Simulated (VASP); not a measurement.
# InSnCN in VASP: notebook

InSnCN is run at these levels: PBE, HSE06; tasks: single point.

Program: VASP 6.6.1. These are calculated values, not measurements. Logs are shortened: lines on timing, memory, paths and dates and some standing lists are left out, and cuts for length are marked.

## (1) The cell of the first run

The cell holds a slab with vacuum, 4 atoms: a = 3.590 Å, b = 3.590 Å, c = 29.600 Å, α = 90.00°, β = 90.00°, γ = 120.00°.

## (2) Single point, PBE

Contents of INCAR:

```
  PREC = Accurate
  ENCUT = 520
  EDIFF = 1E-6
  ISMEAR = 0
  SIGMA = 0.01
  LREAL = False
  LASPH = True
  NELM = 120
  ALGO = Normal
  ISIF = 2
  LWAVE = False
  LCHARG = True
  LDIPOL = True
  IDIPOL = 3
  DIPOL = 0.5 0.5 0.500
  GGA = PE
  LELF = True
  LVHAR = True
  LVACPOTAV = True
  NBANDS = 26
  GGA_COMPAT = False
  NELMDL = -8
  LUSENCCL = False
```

Contents of KPOINTS:

```
Automatic mesh
0
Gamma
  6 6 1
```

Contents of POSCAR:

```
InSnCN
1.0
    3.5904049793      0.0000000000      0.0000000000
   -1.7952024896      3.1093819219      0.0000000000
    0.0000000000      0.0000000000     29.6000000000
In N Sn C
1 1 1 1
Direct
    0.3333333333      0.6666666667      0.4471850025
    0.6666666667      0.3333333333      0.4459570870
    0.0000000000      0.0000000000      0.5540429130
    0.3333333333      0.6666666667      0.5530828611
```

Potentials or basis: VASP PAW PBE potentials, release 64 (In_d, N, Sn_d, C).

Started as:

```sh
> cat potpaw_PBE.64/In_d/POTCAR potpaw_PBE.64/N/POTCAR potpaw_PBE.64/Sn_d/POTCAR potpaw_PBE.64/C/POTCAR > POTCAR
> mpirun -np 1 vasp_std > vasp.out
```

OUTCAR:

```text
PREC = Accurate
   ENCUT = 520
   EDIFF = 1E-6
   ISMEAR = 0
   LREAL = False
   LASPH = True
   NELM = 120
   ISIF = 2
   GGA = PE
   NELMDL = -8

 ion  position               nearest neighbor table
   1  0.333  0.667  0.447-   2 2.07   2 2.07   2 2.07   3 3.78   3 3.78   3 3.78
   2  0.667  0.333  0.446-   1 2.07   1 2.07   1 2.07
   3  0.000  0.000  0.554-   4 2.07   4 2.07   4 2.07   1 3.78   1 3.78   1 3.78
   4  0.333  0.667  0.553-   3 2.07   3 2.07   3 2.07

  LATTYP: Found a hexagonal cell.
 ALAT       =     3.5904049793
 C/A-ratio  =     8.2441953403

  Lattice vectors:

 A1 = (   3.5904049793,   0.0000000000,   0.0000000000)
 A2 = (  -1.7952024896,   3.1093819219,   0.0000000000)
 A3 = (   0.0000000000,   0.0000000000,  29.6000000000)

Analysis of symmetry for initial positions (statically):
=====================================================================
 Subroutine PRICEL returns:
 Original cell was already a primitive cell.

 Routine SETGRP: Setting up the symmetry group for a
 hexagonal supercell.

 Subroutine GETGRP returns: Found  6 space group operations
 (whereof  6 operations were pure point group operations)
 out of a pool of 24 trial point group operations.

The static configuration has the point symmetry C_3v.

Analysis of symmetry for dynamics (positions and initial velocities):
=====================================================================
 Subroutine PRICEL returns:
 Original cell was already a primitive cell.

 Routine SETGRP: Setting up the symmetry group for a
 hexagonal supercell.

 Subroutine GETGRP returns: Found  6 space group operations
 (whereof  6 operations were pure point group operations)
 out of a pool of 24 trial point group operations.

The dynamic configuration has the point symmetry C_3v.

 Subroutine INISYM returns: Found  6 space group operations
 (whereof  6 operations are pure point group operations),
 and found     1 'primitive' translations

----------------------------------------------------------------------------------------

                                     Primitive cell

  volume of cell :     330.4526

  direct lattice vectors                    reciprocal lattice vectors
     3.590404979  0.000000000  0.000000000     0.278520113  0.160803662 -0.000000000
    -1.795202490  3.109381922  0.000000000     0.000000000  0.321607324  0.000000000
     0.000000000  0.000000000 29.600000000     0.000000000 -0.000000000  0.033783784

  length of vectors
[... 72 lines left out ...]
   IBRION =     -1    ionic relax: 0-MD 1-quasi-New 2-CG
   NFREE  =      0    steps in history (QN), initial steepest desc. (CG)
   ISIF   =      2    stress and relaxation
   ISYM   =      2    0-nonsym 1-usesym 2-fastsym
   POTIM  = 0.5000    time-step for ionic-motion
   TEBEG  =    0.0;   TEEND  =   0.0 temperature during run
   PSTRESS=    0.0 pullay stress
   NELECT =      36.0000    total number of electrons
   NUPDOWN=      -1.0000    fix difference up-down
   EMIN   =  10.00;   EMAX   =-10.00  energy-range for DOS
   EFERMI =   0.00;   METHOD = LEGACY
   ISMEAR =     0;   SIGMA  =   0.01  broadening in eV -4-tet -1-fermi 0-gaus
   EFERMI_NEDOS =   21; number of points for ismear=-14 and -15
   IALGO  =     38    algorithm
   IMIX   =      4    mixing-type and parameters
     AMIX     =   0.40;   BMIX     =  1.00
     AMIX_MAG =   1.60;   BMIX_MAG =  1.00
  volume/ion in A,a.u.               =      82.61       557.50
  Fermi-wavevector in a.u.,A,eV,Ry     =   0.781878  1.477536  8.317703  0.611334
  Thomas-Fermi vector in A             =   1.885487
   LORBIT       =      0    0 simple, 1 ext, 2 COOP (PROOUT), +10 PAW based schemes
   GGA     = PE    functional components
   LHFCALC =     F    Hartree Fock is set to
   AEXX    =    0.0000 exact exchange contribution
   IVDW    =     0    specifies the selected vdW correction
   LEPSILON=     F    determine dielectric tensor
   LRPA    =     F    only Hartree local field effects (RPA)
 non-spin polarized calculation
 Gauss-broadening in eV      SIGMA  =   0.01
  energy-cutoff  :      520.00
  volume of cell :      330.45
 maximum number of plane-waves:      8991
 NGX is ok and might be reduce to    28
   NGX = 13   NGY = 13   NGZ =111

 number of electron      35.9999993 magnetization

 dipolmoment           0.000000      0.000000     -0.046109 electrons x Angstroem

 Free energy of the ion-electron system (eV)
  ---------------------------------------------------
  ext. energy  EPLUGINS =         0.00000000
  ---------------------------------------------------
  free energy    TOTEN  =       -20.33240608 eV

  energy without entropy =      -20.33240608  energy(sigma->0) =      -20.33240608

 E-fermi :  -2.3316     XC(G=0):  -2.6040

 val. band max:       -2.4173023920   @ k =   0.3333   0.3333   0.0000
 cond. band min:      -1.9278527848   @ k =   0.0000   0.0000   0.0000
 fundamental gap:      0.4894496072
 Fermi energy:        -2.3315868582

 k-point     1 :       0.0000    0.0000    0.0000
  band No.  band energies     occupation
      1     -23.9367      2.00000
      2     -23.6843      2.00000
      3     -23.6843      2.00000
      4     -23.6639      2.00000
      5     -23.6639      2.00000
      6     -17.0729      2.00000
[... 192 lines left out ...]
     25       5.3698      0.00000
     26       5.8806      0.00000

------------------------ aborting loop because EDIFF is reached ----------------------------------------

  FORCE on cell =-STRESS in cart. coord.  units (eV):
  Direction    XX          YY          ZZ          XY          YZ          ZX
  --------------------------------------------------------------------------------------
  -------------------------------------------------------------------------------------
  Total        0.6636068      0.6636068      0.2977742      0.0000000     -0.0000000      0.0000000
  in kB        3.2174530      3.2174530      1.4437381      0.0000000     -0.0000000      0.0000000
  external PRESSURE =       2.6262147 kB  Pullay stress =       0.0000000 kB

 VOLUME and BASIS-vectors are now :
 -----------------------------------------------------------------------------
  energy-cutoff  :      520.00
  volume of cell :      330.45
      direct lattice vectors                 reciprocal lattice vectors
     3.590404979  0.000000000  0.000000000     0.278520113  0.160803662 -0.000000000
    -1.795202490  3.109381922  0.000000000     0.000000000  0.321607324  0.000000000
     0.000000000  0.000000000 29.600000000     0.000000000 -0.000000000  0.033783784

 POSITION                                       TOTAL-FORCE (eV/Angst)
 -----------------------------------------------------------------------------------
     -0.00000      2.07292     13.23668         0.000000      0.000000     -0.067230
      1.79520      1.03646     13.20033        -0.000000      0.000000     -0.039189
      0.00000      0.00000     16.39967        -0.000000     -0.000000      0.073541
     -0.00000      2.07292     16.37125         0.000000      0.000000      0.032878
 -----------------------------------------------------------------------------------
    total drift:                               -0.000001      0.000001     -0.000719

  FREE ENERGIE OF THE ION-ELECTRON SYSTEM (eV)
  ---------------------------------------------------
  free  energy   TOTEN  =       -20.3324060844 eV

  energy  without entropy=      -20.3324060844  energy(sigma->0) =      -20.33240608

 vacuum level on the upper side and lower side of the slab         1.879         2.626
```

OSZICAR:

```text
N       E                     dE             d eps       ncg     rms          rms(c)
DAV:   1     0.292116940850E+03    0.29212E+03   -0.16118E+04   412   0.117E+03
DAV:   2     0.196528313755E+02   -0.27246E+03   -0.26522E+03   434   0.298E+02
DAV:   3    -0.243969757246E+02   -0.44050E+02   -0.43594E+02   492   0.135E+02
[... 20 lines left out ...]
DAV:  24    -0.203323888418E+02   -0.18498E-04   -0.61807E-07   344   0.238E-03    0.929E-04
DAV:  25    -0.203324000419E+02   -0.11200E-04   -0.41509E-07   328   0.274E-03    0.693E-04
DAV:  26    -0.203324039720E+02   -0.39301E-05   -0.83805E-08   334   0.171E-03    0.439E-04
DAV:  27    -0.203324057341E+02   -0.17621E-05   -0.43665E-08   314   0.910E-04    0.137E-04
DAV:  28    -0.203324060844E+02   -0.35033E-06   -0.71009E-09   326   0.576E-04
   1 F= -.20332406E+02 E0= -.20332406E+02  d E =-.387153E-35
```

stdout:

```text
[vt-gpu-oc-0:14108] opal_ifinit: socket() failed with errno=97
 Offloading initialized ...    1 GPUs detected
 POSCAR found type information on POSCAR InN SnC
 POSCAR found :  4 types and       4 ions
 scaLAPACK will be used selectively (only on CPU)
 LDA part: xc-table for (Slater+PW92), standard interpolation
 POSCAR, INCAR and KPOINTS ok, starting setup
 FFT: planning ... GRIDC
 FFT: planning ... GRID_SOFT
 FFT: planning ... GRID
 WAVECAR not read
 entering main loop
 -----------------------------------------------------------------------------
|                                                                             |
|           W    W    AA    RRRRR   N    N  II  N    N   GGGG   !!!           |
|           W    W   A  A   R    R  NN   N  II  NN   N  G    G  !!!           |
|           W    W  A    A  R    R  N N  N  II  N N  N  G       !!!           |
|           W WW W  AAAAAA  RRRRR   N  N N  II  N  N N  G  GGG   !            |
|           WW  WW  A    A  R   R   N   NN  II  N   NN  G    G                |
|           W    W  A    A  R    R  N    N  II  N    N   GGGG   !!!           |
|                                                                             |
|     Did not find any points to average over, which means that no vacuum     |
|     field-free region was found. Please increase the size of  your cell     |
|     in the dimension of the dipole correction to obtain accurate            |
|     workfunction values.                                                    |
|                                                                             |
 -----------------------------------------------------------------------------
```

Run time: 55 s. Hardware: 1 × NVIDIA H100 80GB with 1 thread of Intel Xeon Platinum 8481C at 2.70GHz (Sapphire Rapids), shared host; peak memory 1.4 GiB.

What came out:

| Quantity | Value |
| --- | --- |
| Free energy | -20.3324 eV |
| Largest force | 0.074 eV/Å |
| Band gap on the k mesh | 0.49 eV (least direct gap 0.50 eV) |

Forces on the atoms (eV/Å):
```
In   0.000  0.000 -0.067
N    0.000  0.000 -0.039
Sn   0.000  0.000  0.074
C    0.000  0.000  0.033
```

Levels at points of the mesh, in eV from the valence-band top:
```
           k point  band 15  band 16  band 17  band 18  band 19  band 20  band 21  band 22
(0.00, 0.00, 0.00)    -0.90    -0.90    -0.01    -0.01     0.49     1.54     3.62     4.47
(0.50, 0.00, 0.00)    -2.81    -1.66    -1.01    -0.25     1.84     2.53     4.39     4.80
```

Caveat: semilocal functionals underestimate gaps, and a narrow one can read as zero; spin-orbit coupling is left out, which moves the levels of the heavy elements.

## (3) Single point, HSE06

POSCAR is that of step 2.

Contents of INCAR.step1:

```
SYSTEM = InSnCN
  PREC = Accurate
  ENCUT = 520
  EDIFF = 1E-5
  ISMEAR = 0
  SIGMA = 0.01
  LREAL = .False.
  LASPH = .True.
  NELM = 120
  ALGO = Normal
  ISIF = 2
  LWAVE = .True.
  LCHARG = .False.
  LDIPOL = .True.
  IDIPOL = 3
  DIPOL = 0.5 0.5 0.500
  NBANDS = 26
  GGA = PE
  GGA_COMPAT = .False.
  NELMDL = -8
  LUSENCCL = .False.
```

Contents of INCAR.step2:

```
SYSTEM = InSnCN
  PREC = Accurate
  ENCUT = 520
  EDIFF = 1E-6
  ISMEAR = 0
  SIGMA = 0.01
  LREAL = .False.
  LASPH = .True.
  NELM = 120
  ALGO = Normal
  ISIF = 2
  LWAVE = .False.
  LCHARG = .False.
  LDIPOL = .True.
  IDIPOL = 3
  DIPOL = 0.5 0.5 0.500
  GGA = PE
  LHFCALC = .True.
  HFSCREEN = 0.2079
  PRECFOCK = Normal
  NBANDS = 26
  ISTART = 1
  GGA_COMPAT = .False.
  LUSENCCL = .False.
```

Contents of KPOINTS:

```
regular mesh
0
Gamma
  6 6 1
  0 0 0
```

Potentials or basis: VASP PAW PBE potentials, release 64 (In_d, N, Sn_d, C).

Started as:

```sh
> cat potpaw_PBE.64/In_d/POTCAR potpaw_PBE.64/N/POTCAR potpaw_PBE.64/Sn_d/POTCAR potpaw_PBE.64/C/POTCAR > POTCAR
> cp INCAR.step1 INCAR
> mpirun -np 1 vasp_std > vasp.out
> cp INCAR.step2 INCAR
> mpirun -np 1 vasp_std > vasp.out
```

It took 12 min on 1 × NVIDIA H100 80GB with 1 thread of Intel Xeon Platinum 8481C at 2.70GHz (Sapphire Rapids), shared host; peak memory 1.4 GiB.

The run converged. Its results:

| Quantity | Value |
| --- | --- |
| Free energy | -24.5908 eV |
| Largest force | 0.055 eV/Å |
| Band gap on the k mesh | 1.37 eV |

Forces in eV/Å, atoms in the order of the input:
```
In   0.000  0.000 -0.055
N    0.000  0.000  0.010
Sn   0.000  0.000  0.005
C    0.000  0.000  0.039
```

Levels at points of the mesh, in eV from the valence-band top:
| k point | band 15 | band 16 | band 17 | band 18 | band 19 | band 20 | band 21 | band 22 |
| --- | --- | --- | --- | --- | --- | --- | --- | --- |
| (0.00, 0.00, 0.00) | -0.94 | -0.94 | 0.00 | 0.00 | 1.37 | 2.55 | 4.12 | 4.76 |
| (0.50, 0.00, 0.00) | -3.02 | -1.80 | -1.06 | -0.39 | 2.60 | 3.44 | 5.53 | 5.80 |

Caveat: the PAW data sets were made with another functional, which shifts forces and pressure a little; spin-orbit coupling is left out, which moves the levels of the heavy elements.
